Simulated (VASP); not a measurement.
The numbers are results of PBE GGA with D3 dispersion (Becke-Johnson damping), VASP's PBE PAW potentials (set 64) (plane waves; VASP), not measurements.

Input for VASP

KPOINTS:
```
Automatic mesh
0
Gamma
6 6 9
0 0 0
```

**POSCAR**
```
CrO2
1
    4.4200000000     0.0000000000     0.0000000000
    0.0000000000     4.4200000000     0.0000000000
    0.0000000000     0.0000000000     2.9200000000
Cr O
2 4
Direct
  0.0000000000   0.0000000000   0.0000000000
  0.5000000000   0.5000000000   0.5000000000
  0.3030000000   0.3030000000   0.0000000000
  0.8030000000   0.1970000000   0.5000000000
  0.1970000000   0.8030000000   0.5000000000
  0.6970000000   0.6970000000   0.0000000000
```

### INCAR
```
SYSTEM = CrO2
PREC = Accurate; ENCUT = 520; LREAL = F
LASPH = T
EDIFF = 1E-6; NELM = 100; ALGO = Normal
LMAXMIX = 4
ISMEAR = 1; SIGMA = 0.1
GGA = PE; IVDW = 12
MAGMOM = 2*2.5 4*0.0
ISPIN = 2
IBRION = 2; NSW = 60; ISIF = 3
EDIFFG = -0.02
LWAVE = F; LCHARG = F; LORBIT = 10
```

POTCAR, in this order: Cr_pv O (PBE.64 set). Program: vasp_std.

The moments were started parallel, and other spin orders were not tried in this run.

Question: Predict the energy per atom (σ→0), cell moment, dispersion energy, volume per atom, band gap (on the k-mesh).

Answer: 
```json
{
 "energy per atom (σ→0)": "-8.580 eV/atom",
 "cell_moment": "4.00 μB",
 "dispersion_energy": "-1.133 eV",
 "band gap (on the k-mesh)": "none (metal, semimetal or under 0.01 eV)",
 "volume_per_atom": "9.50 Å³/atom"
}
```

### OSZICAR
```
...
DAV:   1    -0.503455049065E+02    0.11439E-03   -0.72256E-02  6200   0.197E+00    0.253E-01
DAV:   2    -0.503451192805E+02    0.38563E-03   -0.26589E-03  7587   0.485E-01    0.159E-01
DAV:   3    -0.503449969804E+02    0.12230E-03   -0.67896E-04  7716   0.256E-01    0.125E-01
DAV:   4    -0.503449066747E+02    0.90306E-04   -0.35288E-04  8419   0.193E-01    0.835E-02
DAV:   5    -0.503449061007E+02    0.57405E-06   -0.28513E-05  7269   0.467E-02    0.460E-02
DAV:   6    -0.503449041676E+02    0.19331E-05   -0.24978E-06  6379   0.135E-02    0.369E-02
DAV:   7    -0.503449036629E+02    0.50467E-06   -0.29234E-06  4838   0.128E-02
   2 F= -.51477714E+02 E0= -.51477857E+02  d E =-.137970E-03  mag=     4.0000
```

The compound is CrO2 in the rutile structure. This run relaxes it. Symmetry was kept, so distortions that lower it aren't found.
